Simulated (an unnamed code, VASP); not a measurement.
# Cross-check of Ta8P (P/Ta(110)) between VASP and the unnamed code

Aim: how closely do two programs agree when they are given the same cell, functional and k mesh? Of the first pair: The structure shown is the start of the unnamed-code relaxation below; VASP solves that cell, so the two are compared at the walk's first step.

Main program and level: unnamed code; plane waves, with VASP 6.6.1 beside it; PBE.

## 1. The structure

The cell holds 18 atoms: 16 Ta and 2 P. Its edges and angles: a = 5.733 Å, b = 5.733 Å, c = 27.301 Å, α = 90.0°, β = 90.0°, γ = 70.5°. Vacuum lies along c.

## 2. The unnamed code: relaxation, PBE

The unnamed code runs on its default PAW (the set named soft_2) files.

The two programs are compared at the cell with which this relaxation starts, whose forces are those of its first step.

input.yaml

```yaml
crystal:
  lattice:
    - [4.6810468914, -3.31, 0.0]
    - [4.6810468914, 3.31, 0.0]
    - [0.0, 0.0, 27.3007348452]
  atoms:
    - { symbol: Ta, position: [0.0, 0.0, 0.329661456] }
    - { symbol: Ta, position: [0.25, 0.25, 0.415392608] }
    - { symbol: Ta, position: [0.0, 0.0, 0.5012116042] }
    - { symbol: Ta, position: [0.25, 0.25, 0.5836032313] }
    - { symbol: Ta, position: [0.0, 0.5, 0.329661456] }
    - { symbol: Ta, position: [0.25, 0.75, 0.415392608] }
    - { symbol: Ta, position: [0.0, 0.5, 0.5012116042] }
    - { symbol: Ta, position: [0.25, 0.75, 0.5836032313] }
    - { symbol: Ta, position: [0.5, 0.0, 0.329661456] }
    - { symbol: Ta, position: [0.75, 0.25, 0.415392608] }
    - { symbol: Ta, position: [0.5, 0.0, 0.5012116042] }
    - { symbol: Ta, position: [0.75, 0.25, 0.5836032313] }
    - { symbol: Ta, position: [0.5, 0.5, 0.329661456] }
    - { symbol: Ta, position: [0.75, 0.75, 0.415392608] }
    - { symbol: Ta, position: [0.5, 0.5, 0.5012116042] }
    - { symbol: Ta, position: [0.75, 0.75, 0.5836032313] }
    - { symbol: P, position: [0.42, 0.42, 0.670338544] }
    - { symbol: P, position: [0.92, 0.42, 0.670338544] }
kpoints:
  mp_grid: { grid: [6, 6, 1] }
hamiltonian:
  xc: pbe
scf:
  occupations: { method: fermi_dirac, width: 0.1 }
  convergence: { dr2_threshold: 1.0e-08 }
efield:
  axis: 3
  dipole_correction: true
  ramp_position: 0.97
  ramp_width: 0.06
relax:
  f_tol: 0.02
  max_steps: 60
  constraints: [{ sites: [0, 1, 4, 5, 8, 9, 12, 13] }]
output:
  dos: { projected: true, e_range: [-8, 4] }
  write_potential: true
  write_density: true
  volumetric_format: npy
  elf: true
```

Command:

```console
dft run input.yaml --threads 4 --pin off --max-ram 16384MiB --backend cpu --events-out ev --progress --plain --runs-dir out
```

Numbers of over 12 decimals in the logs are rounded to 6 here.

Log:

```text
Engine: dft, aarch64-unknown-linux-gnu
Pseudopotentials: kind: paw
Pseudopotential: Ta, paw, valence charge 13, recommended cutoff 420 eV (normal), Ta.paw
Pseudopotential: P, paw, valence charge 5, recommended cutoff 420 eV (normal), P.paw
Functional definition: PBE
  parameter kappa = 0.804
  parameter beta = 0.066725
  exchange = pbe_x(kappa = kappa, mu = beta*pi^2/3)
  correlation = pbe_c(beta = beta)
Crystal: 18 atoms, lattice volume = 846.010 Å³
Basis set: ecut = 420 eV, 16591 PW (Γ), exchange–correlation on 80×80×384 points (8 copies of the dense FFT grid, shifted against one another)
Bands: 131, of which v1, the nominal top of the filled ones, is band 109 counted from 1 (108 counted from 0)
Symmetry: 2 space group operations
Space group: P1 (ITA 1), of the structure as read, at distance tolerance 9.5e-5 Å
k-points: 20 of 36 (time reversal used)
Non-local potential: Ta, projectors of the file, l = 0: 3, l = 1: 2, l = 2: 2, l = 3: 1
Non-local potential: P, projectors of the file, l = 0: 2, l = 1: 2, l = 2: 2
PAW form: soft (Blöchl's): semilocal exchange-correlation on the pseudo side does not see the compensation charge
PAW one-centre angular grid: Ta, 590 points (default); XC on 64 Gauss nodes
PAW one-centre angular grid: P, 110 points (default); XC on 64 Gauss nodes
Initial density: superposition of atomic densities (neutral atoms: chi_scale 0, normalization atom), corrected by the library's trained network
Initial wavefunctions: pseudopotential atomic-orbital guess
Functional: x = pbe(κ = 0.804, μ = 0.219515), c = pbe(β = 0.066725)
SCF iter   1: F=—  HF=-160420.179002 eV  |F-HF|=—  |Δ(HF+E_count)|=         —  Δρ=6.15e-3  dr2=7.24e0  ethr=1.77e-3  p=-0.130 e·Å  D=-2.78e-2 V/Å  ΔV_dip=0.76 eV  dr2_dipole=2.81e-3  V_vac-E_F(+/−)=5.78/5.02 eV  ⟨swp⟩=9.7  Hψ=13114  notcnv=0
efield: sawtooth ramp at fractional position 0.9700 (set: `efield.ramp_position`, or a place that a band, a saddle search or an elastic batch's reference lends), width 0.0600; the density the first Hamiltonian is built on has a dipole p = -0.130 e·Å; the dipole correction subtracts the counter field D = -2.78e-2 V/Å, which shifts the + side's vacuum level by +0.76 eV against the − side's; the planar-averaged density in the ramp window peaks in size at 1.5e-5 e/Å³
preconditioner: auto → LDOS  [metal: Δε(μ)=0.001 eV  Ē_g=4.008 eV  σ=0.100 eV  W_gap=0.00  n_scr=126 (ndim 8)  ℏωp=12.1 eV  f_vac=0.539  D(μ)=20.46/eV (n_scr^D=118)  β→1.0]
SCF iter   2: F=—  HF=-160419.949673 eV  |F-HF|=—  |Δ(HF+E_count)|=   2.29e-1  Δρ=1.88e-3  dr2=1.04e-1  ethr=1.77e-3  p=-0.099 e·Å  D=-2.11e-2 V/Å  ΔV_dip=0.58 eV  dr2_dipole=7.29e-3  V_vac-E_F(+/−)=5.36/4.78 eV  ⟨swp⟩=3.1  Hψ=3365  notcnv=0  defer=7
SCF iter   3: F=—  HF=-160419.954661 eV  |F-HF|=—  |Δ(HF+E_count)|=   4.99e-3  Δρ=5.37e-4  dr2=1.21e-2  ethr=4.78e-5  p=-0.111 e·Å  D=-2.37e-2 V/Å  ΔV_dip=0.65 eV  dr2_dipole=3.22e-5  V_vac-E_F(+/−)=5.45/4.80 eV  ⟨swp⟩=2.0  Hψ=3633  notcnv=0  defer=12
SCF iter   4: F=—  HF=-160419.954558 eV  |F-HF|=—  |Δ(HF+E_count)|=   1.04e-4  Δρ=1.76e-4  dr2=6.67e-4  ethr=5.53e-6  p=-0.107 e·Å  D=-2.29e-2 V/Å  ΔV_dip=0.63 eV  dr2_dipole=5.98e-5  V_vac-E_F(+/−)=5.42/4.79 eV  ⟨swp⟩=2.0  Hψ=3533  notcnv=0  defer=12
SCF iter   5: F=—  HF=-160419.954582 eV  |F-HF|=—  |Δ(HF+E_count)|=   2.40e-5  Δρ=6.40e-5  dr2=6.07e-5  ethr=3.06e-7  p=-0.110 e·Å  D=-2.34e-2 V/Å  ΔV_dip=0.64 eV  dr2_dipole=1.98e-6  V_vac-E_F(+/−)=5.43/4.79 eV  ⟨swp⟩=3.0  Hψ=4189  notcnv=0  defer=12
SCF iter   6: F=—  HF=-160419.954577 eV  |F-HF|=—  |Δ(HF+E_count)|=   5.07e-6  Δρ=2.49e-5  dr2=5.97e-6  ethr=2.78e-8  p=-0.109 e·Å  D=-2.34e-2 V/Å  ΔV_dip=0.64 eV  dr2_dipole=2.57e-8  V_vac-E_F(+/−)=5.43/4.79 eV  ⟨swp⟩=2.3  Hψ=3586  notcnv=0  defer=12
SCF iter   7: F=—  HF=-160419.954610 eV  |F-HF|=—  |Δ(HF+E_count)|=   3.35e-5  Δρ=7.71e-6  dr2=9.59e-7  ethr=2.74e-9  p=-0.109 e·Å  D=-2.34e-2 V/Å  ΔV_dip=0.64 eV  dr2_dipole=5.31e-10  V_vac-E_F(+/−)=5.43/4.79 eV  ⟨swp⟩=3.1  Hψ=5617  notcnv=0  defer=10
SCF iter   8: F=—  HF=-160419.954611 eV  |F-HF|=—  |Δ(HF+E_count)|=   6.26e-7  Δρ=1.87e-6  dr2=4.10e-8  ethr=4.40e-10  p=-0.109 e·Å  D=-2.33e-2 V/Å  ΔV_dip=0.64 eV  dr2_dipole=2.92e-9  V_vac-E_F(+/−)=5.43/4.79 eV  ⟨swp⟩=2.0  Hψ=3811  notcnv=0  defer=10
SCF iter   9: F=-160419.954611 eV  HF=-160419.954611 eV  |F-HF|=2.90e-8  |Δ(HF+E_count)|=   1.13e-7  Δρ=6.50e-7  dr2=4.67e-9  ethr=4.59e-12  p=-0.109 e·Å  D=-2.33e-2 V/Å  ΔV_dip=0.64 eV  dr2_dipole=6.53e-12  V_vac-E_F(+/−)=5.43/4.79 eV  ⟨swp⟩=13.9  Hψ=20955  notcnv=0
SCF 1 converged in 9 iterations: F = -160419.954611 eV  dr2 = 4.67e-9
  greatest PAW one-centre occupation: 0.999 electrons in one spin orbital (limit 2), on the Ta atom at site 14 (counted from 0), in its partial waves of l = 0
[...]
Free energy (F): -160422.430327 eV
Harris-Foulkes:  -160422.430327 eV  (|F-HF|=1.05e-8)
Internal energy: -160421.704640 eV  (E = F + TS)
E sigma→0 (E₀):  -160422.067483 eV
Entropy (-TS):   -0.725687 eV (-40.316 meV/atom)
Fermi energy:    3.640244 eV
Dipole field:    D = -0.022196 V/Å  (p = -0.103774 e·Å, saw-weighted, corrected)
Work function:   Φ+ = 5.3924 eV   Φ− = 4.7865 eV
Levels:          The Fermi level and band energies are counted from a zero that moves with the ramp; work functions are not
--- Per-component energies (eV) ---
  E_band       = -4816.424481
  E_kinetic    = 5975.765378
  E_local      = -270469.943205  (includes V_loc(G=0)·N_el)
  E_nonlocal   = 304.471096
  E_hartree    = 132284.097155
  E_xc         = -3606.611948
  E_vxc        = -3370.485058  (∫ρ·V_xc dr)
  E_paw        = -135483.055632  (= ΣΔE_a)
  E_vpaw       = -1820.076218  (= ΣTr[D̂ρ^β])
  E_aug_tail   = 0.002285  (compensation charges beyond the density's cutoff)
  E_efield     = 0.001152  (sawtooth field / dipole correction)
  E_vefield    = -4.358535  (∫n·V_field dr)
  E_ewald      = 110573.569079
  E_smearing   = -0.725687  (= −TS)
  E_closure    = -0.000000  (closes the sum)
  Σ components = -160422.430327   (vs F -160422.430327, Δ=0.00e0)
--- Forces (eV/Å), atoms counted from 1 ---
  atom   1  Ta    -0.00004198     0.00005195     0.35286197
  atom   2  Ta    -0.01661416    -0.02341138    -0.39264456
  atom   3  Ta     0.00103096    -0.00068503     0.00049212
  atom   4  Ta    -0.00124802    -0.00099082     0.00369401
  atom   5  Ta    -0.00008442    -0.00000051     0.43306009
  atom   6  Ta     0.01643738     0.02284277    -0.39244099
  atom   7  Ta     0.00259065     0.00077475    -0.00247286
  atom   8  Ta    -0.00344167     0.00270568     0.00099032
  atom   9  Ta    -0.00004198     0.00005195     0.35286197
  atom  10  Ta    -0.01661416    -0.02341138    -0.39264456
  atom  11  Ta     0.00103096    -0.00068503     0.00049212
  atom  12  Ta    -0.00124802    -0.00099082     0.00369401
  atom  13  Ta    -0.00008442    -0.00000051     0.43306009
  atom  14  Ta     0.01643738     0.02284277    -0.39244099
  atom  15  Ta     0.00259065     0.00077475    -0.00247286
  atom  16  Ta    -0.00344167     0.00270568     0.00099032
  atom  17  P      0.00136370    -0.00129526    -0.00354663
  atom  18  P      0.00136370    -0.00129526    -0.00354663
  max |Σ_I F_I| component: 1.57e-5 eV/Å
--- Band table (eV; the first three rows and the last of 20) ---
  k-point 0: bands = [... 105 lower, 3.7829, 3.7957, 4.0248, 4.1760, 4.2090, 4.2817, 4.3228, 4.7529, ... 18 higher]
  k-point 1: bands = [... 105 lower, 3.6551, 3.6910, 3.8247, 3.9537, 3.9820, 4.0611, 4.3166, 4.4753, ... 18 higher]
  k-point 2: bands = [... 105 lower, 3.3242, 3.4304, 3.4521, 3.5883, 3.6089, 3.6456, 3.6662, 3.6841, ... 18 higher]
  k-point 19: bands = [... 105 lower, 3.5613, 3.6807, 3.6807, 3.7988, 3.7988, 3.9607, 3.9607, 4.0153, ... 18 higher]
--- Relaxed structure (8 steps of the walk, 8 accepted, 0 SCFs on fresh bases) ---
  F+E_penalty+E_count = -160422.43032665 eV   max|allowed force component| = 3.694e-3 eV/Å
  atoms:
    - { symbol: Ta, position: [0.0, 0.0, 0.329661] }
    - { symbol: Ta, position: [0.25, 0.25, 0.415392608] }
    - { symbol: Ta, position: [2.1717542447873517e-5, -1.6180589135225326e-5, 0.500725] }
    - { symbol: Ta, position: [0.268859, 0.243538, 0.586507] }
    - { symbol: Ta, position: [0.0, 0.5, 0.329661] }
    - { symbol: Ta, position: [0.250000, 0.75, 0.415392608] }
    - { symbol: Ta, position: [1.1624744592930725e-5, 0.499974, 0.501369] }
    - { symbol: Ta, position: [0.231459, 0.756632, 0.586514] }
    - { symbol: Ta, position: [0.5, 0.0, 0.329661] }
    - { symbol: Ta, position: [0.75, 0.250000, 0.415392608] }
    - { symbol: Ta, position: [0.500022, -1.618058913516185e-5, 0.500725] }
    - { symbol: Ta, position: [0.768859, 0.243538, 0.586507] }
    - { symbol: Ta, position: [0.5, 0.5, 0.329661] }
    - { symbol: Ta, position: [0.75, 0.75, 0.415392608] }
    - { symbol: Ta, position: [0.500012, 0.499974, 0.501369] }
    - { symbol: Ta, position: [0.731459, 0.756632, 0.586514] }
    - { symbol: P, position: [0.500062, 0.500038, 0.650771] }
    - { symbol: P, position: [1.000062, 0.500038, 0.650771] }
```

Wall time 9.7 min (4 threads of Arm Neoverse V1, shared host); peak memory 3.5 GiB.

[end of part 1 of 3]

[Lines on the potential files, build, host, timing and source positions are cut from VASP's logs without a mark.]

[Logs are printed without paths, hosts, clocks, repeated set-up lines and the standing remarks that a program may print on its own settings, such as how far it seeks lower states.]

[Hosts, paths, dates, database ids (printed as entryN), source tags and the programs' standing remarks are cut or masked in the printed files.]

[VASP runs that did not converge can be left out without a line of their own.]
